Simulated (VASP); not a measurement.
VASP runs on InN (zinc blende) share one base input (PBE GGA, plane waves, VASP's PBE PAW potentials (set 64)) and change the settings named in each case.

INCAR:
```
LMAXMIX  =  4
ISMEAR  =  0   ! Gaussian
ISIF  =  2
SYSTEM  =  InN
ENCUT  =  520   ! plane-wave cut-off (eV)
NELM  =  100
ALGO  =  Normal   ! blocked Davidson
LASPH  =  T
LREAL  =  F
SIGMA  =  0.05   ! width (eV)
LWAVE  =  F
PREC  =  Accurate
EDIFF  =  1E-6   ! SCF stop (eV)
LCHARG  =  F
GGA  =  PE   ! PBE
```

### KPOINTS
```
Automatic mesh
0
gamma
 8 8 8
0 0 0
```

**POSCAR**
```
InN
1
    0.0000000000     2.4900000000     2.4900000000
    2.4900000000     0.0000000000     2.4900000000
    2.4900000000     2.4900000000     0.0000000000
In N
1 1
Direct
  0.0000000000   0.0000000000   0.0000000000
  0.2500000000   0.2500000000   0.2500000000
```

POTCAR, in this order: In_d N (PBE.64 set). Program: vasp_std.

```csv
change,E(σ→0) (eV/atom),pressure (GPa),−TS (eV),irreducible k-points
base run,-5.3304,5.74,-0.0002,29
KPOINTS 1×1×1 Γ-centred mesh,0.3056,74.87,-0.0771,1
KPOINTS 4×4×4 Γ-centred mesh,-5.3018,6.01,-0.0012,8
KPOINTS 6×6×6 Γ-centred mesh,-5.3279,5.77,-0.0004,16
KPOINTS 7×7×7 Γ-centred mesh,-5.3297,5.74,-0.0002,20
KPOINTS 11×11×11 Γ-centred mesh,-5.3308,5.72,-0.0001,56
KPOINTS 13×13×13 Γ-centred mesh,-5.3309,5.72,-0.0001,84
KPOINTS 14×14×14 Γ-centred mesh,-5.3309,5.72,0.0000,104
```
 Unless said otherwise, spin-orbit coupling is left out, though it shifts the bands of the heavy elements here.

Left out are runs that ran out of time, are held back, or changed the cell or the kind of run, fixed moments of cells without a moment, rows past the twelfth, gaps on odd meshes, pressures of charged cells and columns that move by less than the noise.

The compound is InN in the zinc blende structure, a metastable form; wurtzite is the usual one. The cell was not relaxed at this level.
